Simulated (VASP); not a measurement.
Method: revTPSS meta-GGA, VASP's PBE PAW potentials (set 64) (plane waves; VASP).

VASP input:

### INCAR
```
# general
SYSTEM =BaF2
PREC   =Accurate
ENCUT  =520
LREAL  =.False.
LASPH  =.True.

# electronic loop
EDIFF  =1E-7
NELM   =100
ALGO   =Normal
LMAXMIX=4
LMIXTAU=.True.

# smearing
ISMEAR =0
SIGMA  =0.05

# functional
METAGGA=RTPSS

# ions
ISIF   =2

# output
LWAVE  =.False.
LCHARG =.False.
```

KPOINTS:
```
Automatic mesh
0
Gamma
6 6 6
```

POSCAR:
```
BaF2
1
    0.0000000000     3.1136000342     3.1136000342
    3.1136000342     0.0000000000     3.1136000342
    3.1136000342     3.1136000342     0.0000000000
Ba F
1 2
Direct
  0.0000000000   0.0000000000   0.0000000000
  0.2500000000   0.2500000000   0.2500000000
  0.7500000000   0.7500000000   0.7500000000
```

POTCAR, in this order: Ba_sv F (PBE.64 set). Program: vasp_std.

Question: Predict the energy per atom (σ→0).

Answer: 
```
Item                           Value
---------------------  -------------
energy per atom (σ→0)  0.684 eV/atom
```

OSZICAR:
```
...
DAV:  15     0.205185597686E+01   -0.56898E-03   -0.37896E-04   536   0.198E-01    0.117E-02
DAV:  16     0.205185140063E+01   -0.45762E-05   -0.29332E-05   520   0.523E-02    0.672E-03
DAV:  17     0.205183565829E+01   -0.15742E-04   -0.84664E-06   648   0.294E-02    0.186E-03
DAV:  18     0.205183246542E+01   -0.31929E-05   -0.35960E-06   536   0.223E-02    0.255E-03
DAV:  19     0.205182989919E+01   -0.25662E-05   -0.23524E-06   512   0.151E-02    0.120E-03
DAV:  20     0.205182955961E+01   -0.33957E-06   -0.36248E-07   552   0.534E-03    0.404E-04
DAV:  21     0.205182957658E+01    0.16970E-07   -0.13850E-08   424   0.107E-03
   1 F= 0.20518296E+01 E0= 0.20518296E+01  d E =-.410924E-14
```

The compound is BaF2 in the fluorite structure. It was relaxed first. VASP counts the energy from the potentials' reference atoms, which were computed with PBE, so under revTPSS its positive sign doesn't mean that the crystal is unbound. It isn't a cohesive or formation energy.
